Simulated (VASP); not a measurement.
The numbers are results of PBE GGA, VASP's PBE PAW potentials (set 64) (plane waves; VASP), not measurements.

A VASP calculation is set up with these files.

KPOINTS:
```
K-points
0
gamma
  15 15 8
0 0 0
```

File POSCAR:
```
Zr
1.0
  1.4224043091  -2.4636758351   0.0000000000
  1.4224043091   2.4636758351   0.0000000000
  0.0000000000   0.0000000000   4.9067591274
Zr
2
Cart
  1.4224043091   0.8212269208   1.2266897818
  1.4224043091  -0.8212269208   3.6800693455
```

### INCAR
```
SYSTEM = Zr
PREC = Accurate
ENCUT = 500
EDIFF = 1E-6
NELM = 100
ALGO = Normal
LREAL = .FALSE.
LASPH = .TRUE.
ISMEAR = 1
SIGMA = 0.1
GGA = PE
LMAXMIX = 4
LWAVE = .FALSE.
LCHARG = .FALSE.
IBRION = 2
ISIF = 3
NSW = 40
EDIFFG = -0.02
PSTRESS = 450
```

POTCAR, in this order: Zr_sv (PBE.64 set). Program: vasp_std.

The resulting files:

**OSZICAR**
```
       N       E                     dE             d eps       ncg     rms          rms(c)
DAV:   1     0.221301005561E+03    0.22130E+03   -0.13778E+04  4320   0.150E+03
DAV:   2    -0.106256132389E+01   -0.22236E+03   -0.22032E+03  5272   0.425E+02
DAV:   3    -0.157076366088E+02   -0.14645E+02   -0.14428E+02  8136   0.812E+01
DAV:   4    -0.159245373092E+02   -0.21690E+00   -0.21687E+00  4624   0.112E+01
DAV:   5    -0.159288451958E+02   -0.43079E-02   -0.43079E-02  6472   0.116E+00    0.258E+01
DAV:   6    -0.156173478687E+02    0.31150E+00   -0.57163E-01  4640   0.755E+00    0.120E+01
DAV:   7    -0.155983730546E+02    0.18975E-01   -0.49892E-01  6256   0.607E+00    0.126E+00
DAV:   8    -0.156089363002E+02   -0.10563E-01   -0.75656E-02  5432   0.250E+00    0.176E-01
DAV:   9    -0.156084528651E+02    0.48344E-03   -0.23101E-03  5176   0.523E-01    0.695E-02
DAV:  10    -0.156083750871E+02    0.77778E-04   -0.13540E-04  5632   0.116E-01    0.167E-02
DAV:  11    -0.156083750323E+02    0.54741E-07   -0.93459E-06  5128   0.297E-02
   1 F= -.59493501E+01 E0= -.59494042E+01  d E =-.594935E+01
```

### OUTCAR
```
------------------------ aborting loop because EDIFF is reached ----------------------------------------
  FORCE on cell =-STRESS in cart. coord.  units (eV):
  Direction    XX          YY          ZZ          XY          YZ          ZX
  --------------------------------------------------------------------------------------
  Total        9.6615350      9.6615295      9.6540368      0.0000000     -0.0000000      0.0000000
  in kB      450.1169387    450.1166839    449.7676086      0.0000000     -0.0000000      0.0000000
  external PRESSURE =       0.0004104 kB  Pullay stress =     450.0000000 kB
  volume of cell :       34.39
      direct lattice vectors                 reciprocal lattice vectors
     1.422404309 -2.463675835  0.000000000     0.351517495 -0.202948778  0.000000000
     1.422404309  2.463675835  0.000000000     0.351517495  0.202948778  0.000000000
     0.000000000  0.000000000  4.906759127     0.000000000  0.000000000  0.203800507
 POSITION                                       TOTAL-FORCE (eV/Angst)
 -----------------------------------------------------------------------------------
      1.42240      0.82123      1.22669         0.000000      0.000000      0.000000
      1.42240     -0.82123      3.68007        -0.000000     -0.000000      0.000000
 -----------------------------------------------------------------------------------
    total drift:                                0.000000      0.001023     -0.000014
  FREE ENERGIE OF THE ION-ELECTRON SYSTEM (eV)
  ---------------------------------------------------
  free  energy   TOTEN  =       -15.6083750323 eV

  energy  without entropy=      -15.6085373987  energy(sigma->0) =      -15.60842915
  enthalpy is  TOTEN    =        -5.9493500550 eV   P V=        9.6590249774

 reached required accuracy - stopping structural energy minimisation
```
(Selected blocks of OUTCAR.)

The crystal is Zr in the hcp structure. It was relaxed first under an external pressure of 45 GPa. Real zirconium is bcc at this pressure; the hcp cell here is a hypothetical one, kept by its symmetry.
